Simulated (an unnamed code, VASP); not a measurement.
## Ge2TeO (alpha-NaFeO2 type (invented)) in two plane-wave programs

Aim: how closely do two programs agree when they are given the same cell, functional and k mesh? The cell is generated by rule, not measured, and may not be a known phase. The cell is taken from a series of runs on this material, whose earlier steps may have relaxed, scaled, displaced or heated it; both programs get it as it stands.

Method: plane waves, with VASP 6.6.1 beside it; PBEsol, in the unnamed code.

### 1. The structure

The structure is trigonal, space group R-3m (No. 166). The conventional cell has a = 3.783 Å, b = 3.783 Å, c = 17.762 Å, α = 90.00°, β = 90.00°, γ = 120.00°. Nearest to O lie 6 Ge at 2.44 Å. Nearest to Te lie 6 Ge at 2.88 Å. Nearest to Ge lie 3 O at 2.44 Å and 3 Te at 2.88 Å. Farther neighbours and most contacts between anions are not listed.

Coordinates:

```cif
data_structure
_symmetry_space_group_name_H-M 'P 1'
_symmetry_Int_Tables_number 1
_cell_length_a 6.3109
_cell_length_b 6.3109
_cell_length_c 6.3109
_cell_angle_alpha 34.886
_cell_angle_beta 34.886
_cell_angle_gamma 34.886
_cell_volume 73.40
loop_
_atom_site_label
_atom_site_type_symbol
_atom_site_fract_x
_atom_site_fract_y
_atom_site_fract_z
_atom_site_occupancy
O1 O 0.00000 0.00000 0.00000 1
Te2 Te 0.50000 0.50000 0.50000 1
Ge3 Ge 0.27228 0.27228 0.27228 1
Ge4 Ge 0.72772 0.72772 0.72772 1
```

### 2. The unnamed code: relaxation of cell and atoms, PBEsol

The unnamed code runs on its default PAW (the set named soft_2) files.

The relaxed volume is the usual yardstick between codes: in a stiff, nearly cubic crystal its relative difference is about their pressure difference at one cell divided by the bulk modulus.

Contents of input.yaml:

```yaml
crystal:
  lattice:
    - [1.8917180898, 1.0921837798, 5.9207781581]
    - [-1.8917180898, 1.0921837798, 5.9207781581]
    - [0.0, -2.1843680653, 5.9207780648]
  atoms:
    - { symbol: O, position: [1.0, 0.0, 0.0] }
    - { symbol: Te, position: [0.5, 0.5, 0.5] }
    - { symbol: Ge, position: [0.2722785105, 0.2722785105, 0.2722785105] }
    - { symbol: Ge, position: [0.7277214895, 0.7277214895, 0.7277214895] }
kpoints:
  mp_grid: { grid: [15, 15, 15] }
hamiltonian:
  xc: pbesol
scf:
  occupations: { method: gaussian, width: 0.1 }
output:
  forces: true
  stress: true
  eigenvalues: true
  write_density: true
  write_potential: true
  elf: true
  volumetric_format: npy
relax:
  adjacent_minimum: "off"
  f_tol: 0.005
  max_steps: 80
  cell: { stress_tol: 0.05 }
```

Run with:

```bash
dft run input.yaml --threads 2 --pin off --max-ram 5120MiB --backend cpu --events-out ev --progress --plain --runs-dir out
```

Numbers of over 12 decimals in the logs are rounded to 6 here.

The log of the run:

```text
basis.fft_grid_basis auto: the FFT boxes are laid along the combinations [[1, -1, 0], [0, 1, 0], [0, -1, 1]] of the cell's own vectors, 3.783, 6.311 and 3.783 Å long. The dense box has 27×45×27 points. Along the cell's own vectors, as sized, it would have 45×45×45, 2.78 times as many. Of the 12 symmetry operations that the crystal satisfies within crystal.symmetry.tolerance (time reversal apart; of a slab, those that [...]
Engine: dft, x86_64-unknown-linux-gnu
Pseudopotentials: kind: paw
Pseudopotential: O, paw, valence charge 6, recommended cutoff 420 eV (normal), O.paw
Pseudopotential: Te, paw, valence charge 16, recommended cutoff 420 eV (normal), Te.paw
Pseudopotential: Ge, paw, valence charge 14, recommended cutoff 420 eV (normal), Ge.paw
Functional definition: PBEsol
  exchange = pbesol_x
  correlation = pbesol_c
Crystal: 4 atoms, lattice volume = 73.398 Å³
Basis set: ecut = 420 eV, 1447 PW (Γ), FFT grids on a1−a2, a2, −a2+a3, exchange–correlation on 54×90×54 points (8 copies of the dense FFT grid, shifted against one another)
Bands: 30, of which v1, the nominal top of the filled ones, is band 25 counted from 1 (24 counted from 0)
Symmetry: 12 space group operations
Space group: R-3m (ITA 166), of the structure as read, at distance tolerance 4.2e-5 Å
k-points: 344 of 3375
Non-local potential: O, projectors of the file, l = 0: 2, l = 1: 2, l = 2: 1
Non-local potential: Te, projectors of the file, l = 0: 2, l = 1: 2, l = 2: 2, l = 3: 2
Non-local potential: Ge, projectors of the file, l = 0: 2, l = 1: 2, l = 2: 3, l = 3: 1
PAW form: soft (Blöchl's): semilocal exchange-correlation on the pseudo side does not see the compensation charge
PAW frozen core: O, regenerated for the run's functional, and the local potential with it (the file was generated under x = pbe(κ = 0.804, μ = 0.219515), c = pbe(β = 0.066725))
PAW frozen core: Te, regenerated for the run's functional, and the local potential with it (the file was generated under x = pbe(κ = 0.804, μ = 0.219515), c = pbe(β = 0.066725))
PAW frozen core: Ge, regenerated for the run's functional, and the local potential with it (the file was generated under x = pbe(κ = 0.804, μ = 0.219515), c = pbe(β = 0.066725))
PAW one-centre angular grid: O, 110 points (default); XC on 64 Gauss nodes
PAW one-centre angular grid: Te, 590 points (default); XC on 64 Gauss nodes
PAW one-centre angular grid: Ge, 590 points (default); XC on 64 Gauss nodes
Initial density: superposition of atomic densities (neutral atoms: chi_scale 0, normalization atom), corrected by the library's trained network
Initial wavefunctions: pseudopotential atomic-orbital guess
Functional: x = pbesol(κ = 0.804, μ = 0.123457), c = pbesol(β = 0.046)
SCF iter   1: F=—  HF=-15967.769329 eV  |F-HF|=—  |Δ(HF+E_count)|=         —  Δρ=9.93e-3  dr2=6.72e-2  ethr=1.77e-3  ⟨swp⟩=6.0  Hψ=42972  notcnv=0
preconditioner: auto → Kerker (q_TF=auto, 2.559 Å⁻¹)  [metal: Δε(μ)=0.026 eV  Ē_g=18.731 eV  σ=0.100 eV  W_gap=0.15  n_scr=22 (ndim 8)  ℏωp=27.4 eV  f_vac=0.000  D(μ)=0.28/eV (n_scr^D=0)]
SCF iter   2: F=—  HF=-15967.758041 eV  |F-HF|=—  |Δ(HF+E_count)|=   1.13e-2  Δρ=4.24e-3  dr2=1.41e-2  ethr=1.34e-4  ⟨swp⟩=1.3  Hψ=13235  notcnv=0  defer=1
SCF iter   3: F=—  HF=-15967.755849 eV  |F-HF|=—  |Δ(HF+E_count)|=   2.19e-3  Δρ=6.48e-4  dr2=2.88e-4  ethr=2.82e-5  ⟨swp⟩=2.0  Hψ=13082  notcnv=0  defer=8
SCF iter   4: F=—  HF=-15967.755815 eV  |F-HF|=—  |Δ(HF+E_count)|=   3.38e-5  Δρ=2.40e-4  dr2=6.47e-5  ethr=5.75e-7  ⟨swp⟩=2.4  Hψ=17718  notcnv=0  defer=8
SCF iter   5: F=—  HF=-15967.755805 eV  |F-HF|=—  |Δ(HF+E_count)|=   1.01e-5  Δρ=7.60e-5  dr2=5.50e-6  ethr=1.29e-7  ⟨swp⟩=2.0  Hψ=16899  notcnv=0  defer=8
SCF iter   6: F=—  HF=-15967.755806 eV  |F-HF|=—  |Δ(HF+E_count)|=   1.13e-6  Δρ=4.55e-5  dr2=1.09e-6  ethr=1.10e-8  ⟨swp⟩=2.0  Hψ=18628  notcnv=0  defer=8
SCF iter   7: F=—  HF=-15967.755804 eV  |F-HF|=—  |Δ(HF+E_count)|=   1.48e-6  Δρ=1.52e-5  dr2=2.82e-7  ethr=2.18e-9  ⟨swp⟩=2.0  Hψ=18525  notcnv=0  defer=9
[...]
Initial density: handed on by an earlier stage of this run
Initial wavefunctions: those handed on with the density
iter 1 solved again at ethr=2.83e-6 eV; its pass at ethr=3.10e-3 eV (dr2=1.41e-3 eV) is discarded
SCF iter   1: F=—  HF=-15967.755657 eV  |F-HF|=—  |Δ(HF+E_count)|=         —  Δρ=1.02e-3  dr2=1.46e-3  ethr=2.83e-6  ⟨swp⟩=2.0  Hψ=50184  notcnv=0
preconditioner: auto → Kerker (q_TF=auto, 2.556 Å⁻¹)  [metal: Δε(μ)=0.027 eV  Ē_g=18.742 eV  σ=0.100 eV  W_gap=0.15  n_scr=22 (ndim 8)  ℏωp=27.3 eV  f_vac=0.000  D(μ)=0.25/eV (n_scr^D=0)]
SCF iter   2: F=—  HF=-15967.755495 eV  |F-HF|=—  |Δ(HF+E_count)|=   1.62e-4  Δρ=5.27e-4  dr2=5.18e-4  ethr=2.83e-6  ⟨swp⟩=1.0  Hψ=10326  notcnv=0
SCF iter   3: F=—  HF=-15967.755402 eV  |F-HF|=—  |Δ(HF+E_count)|=   9.33e-5  Δρ=1.08e-4  dr2=3.18e-5  ethr=1.04e-6  ⟨swp⟩=1.8  Hψ=10837  notcnv=0
SCF iter   4: F=—  HF=-15967.755390 eV  |F-HF|=—  |Δ(HF+E_count)|=   1.18e-5  Δρ=5.69e-5  dr2=3.70e-6  ethr=6.37e-8  ⟨swp⟩=2.0  Hψ=16956  notcnv=0
SCF iter   5: F=—  HF=-15967.755388 eV  |F-HF|=—  |Δ(HF+E_count)|=   2.14e-6  Δρ=2.46e-5  dr2=5.48e-7  ethr=7.40e-9  ⟨swp⟩=2.0  Hψ=17163  notcnv=0
SCF iter   6: F=-15967.755388 eV  HF=-15967.755388 eV  |F-HF|=2.57e-8  |Δ(HF+E_count)|=   5.30e-8  Δρ=6.78e-6  dr2=6.19e-8  ethr=7.19e-10  ⟨swp⟩=9.8  Hψ=75440  notcnv=0
SCF 2 converged in 6 iterations: F = -15967.755388 eV  dr2 = 6.19e-8
relax step   2: F+E_penalty+E_count = -15967.75538755 eV  Δ(F+E_penalty+E_count) = +4.169e-4 eV  max|allowed force component| = 4.850e-2 eV/Å  Δτ_max = 0.0124 Å  P = -0.331 GPa  Ω = 73.873 Å³  energy of the carried Pulay correction = -5.927e-4 eV  (6 SCF iters, dr2 threshold 3.60e-7 eV, accepted)
[...]
relax step   3: F+E_penalty+E_count = -15967.75624825 eV  Δ(F+E_penalty+E_count) = -8.607e-4 eV  max|allowed force component| = 2.060e-3 eV/Å  Δτ_max = 0.0054 Å  P = -0.023 GPa  Ω = 73.616 Å³  energy of the carried Pulay correction = -2.726e-4 eV  (6 SCF iters, dr2 threshold 4.00e-7 eV, accepted)
[...]
relax step   4: F+E_penalty+E_count = -15967.75650236 eV  Δ(F+E_penalty+E_count) = -2.541e-4 eV  max|allowed force component| = 1.976e-3 eV/Å  Δτ_max = 0.0000 Å  P = -0.018 GPa  Ω = 73.616 Å³  stress off target by 2.23e-2 GPa  SCF on the basis re-selected at this cell (its energy is not comparable with the rows above)  (6 SCF iters)
basis re-selected at this cell: Δ(F+E_penalty+E_count) = -2.541e-4 eV, ΔP = +0.005 GPa vs the last step (what re-selecting the basis moved, of the pressure what is left beyond the Pulay correction that the steps carried, after the strain that the cell walked since its last selection, with what the two solves' SCF thresholds leave and, on support functions, any second-order correction that the steps lacked; it is no m [...]
SCF converged after 6 iterations
Free energy (F): -15967.756502 eV
Harris-Foulkes:  -15967.756502 eV  (|F-HF|=1.82e-12)
Internal energy: -15967.755218 eV  (E = F + TS)
E sigma→0 (E₀):  -15967.755860 eV
Entropy (-TS):   -0.001284 eV (-0.321 meV/atom)
Fermi energy:    10.597920 eV
--- Per-component energies (eV) ---
  E_band       = -464.752299
  E_kinetic    = 572.793696
  E_local      = -5664.885600  (includes V_loc(G=0)·N_el)
  E_nonlocal   = 570.600345
  E_hartree    = 2702.001108
  E_xc         = -346.469441
  E_vxc        = -327.114223  (∫ρ·V_xc dr)
  E_paw        = -8682.879670  (= ΣΔE_a)
  E_vpaw       = -1020.151430  (= ΣTr[D̂ρ^β])
  E_aug_tail   = 0.002739  (compensation charges beyond the density's cutoff)
  E_ewald      = -5121.164370
  E_core_change = 2.245976  (= ΣΔE_core)
  E_smearing   = -0.001284  (= −TS)
  E_closure    = -0.000000  (closes the sum)
  Σ components = -15967.756502   (vs F -15967.756502, Δ=0.00e0)
--- Forces (eV/Å), atoms counted from 1 ---
  atom   1  O     -0.00000000     0.00000000     0.00000000
  atom   2  Te     0.00000000     0.00000000     0.00000000
  atom   3  Ge     0.00000000    -0.00000000     0.00197625
  atom   4  Ge    -0.00000000     0.00000000    -0.00197625
  max |Σ_I F_I| component: 2.10e-30 eV/Å
--- Stress (GPa, compression-positive) ---
       -0.022287      -0.000000       0.000000
       -0.000000      -0.022287      -0.000000
        0.000000      -0.000000      -0.008936
  P = ⅓ Tr σ = -0.0178 GPa (-0.178 kbar)
--- Band table (eV; the first three rows and the last of 344) ---
  k-point 0: bands = [... 21 lower, 8.3961, 10.2686, 10.2686, 11.2676, 11.7092, 11.7910, 11.7910, 15.8949, ... 1 higher]
  k-point 1: bands = [... 21 lower, 8.3733, 9.5677, 10.1226, 10.5474, 11.9428, 12.1423, 12.8660, 15.5051, ... 1 higher]
  k-point 2: bands = [... 21 lower, 8.2061, 8.7773, 9.7979, 9.8379, 12.2793, 12.6512, 14.2583, 14.6080, ... 1 higher]
  k-point 343: bands = [... 21 lower, 8.4771, 9.0442, 9.9194, 10.2133, 12.6495, 13.0283, 13.1187, 14.2962, ... 1 higher]
--- Relaxed structure (3 steps of the walk, 3 accepted, 1 SCFs on fresh bases) ---
  F+E_penalty+E_count = -15967.75650236 eV   max|allowed force component| = 1.976e-3 eV/Å   (the final SCF, on the basis selected at the relaxed cell)
  cell:  # Å, volume = 73.6159 Å³
    - [1.896952, 1.095206, 5.905661]
    - [-1.896952, 1.095206, 5.905661]
    - [0, -2.190412, 5.905661]
  atoms:
    - { symbol: O, position: [1.0, 5.551115123125783e-17, 0.0] }
    - { symbol: Te, position: [0.5, 0.5, 0.500000] }
    - { symbol: Ge, position: [0.272674, 0.272674, 0.272674] }
    - { symbol: Ge, position: [0.727326, 0.727326, 0.727326] }
```

Wall time 53 s (2 threads of Intel Xeon Platinum 8488C (Sapphire Rapids), shared host); peak memory 0.86 GiB.

(Continued in part 2 of 2.)

[Lines on the potential files, build, host, timing and source positions are cut from VASP's logs without a mark.]

[Logs are printed without paths, hosts, clocks, repeated set-up lines and the standing remarks that a program may print on its own settings, such as how far it seeks lower states.]

[Hosts, paths, dates, database ids (printed as entryN), source tags and the programs' standing remarks are cut or masked in the printed files.]

[VASP runs that did not converge can be left out without a line of their own.]
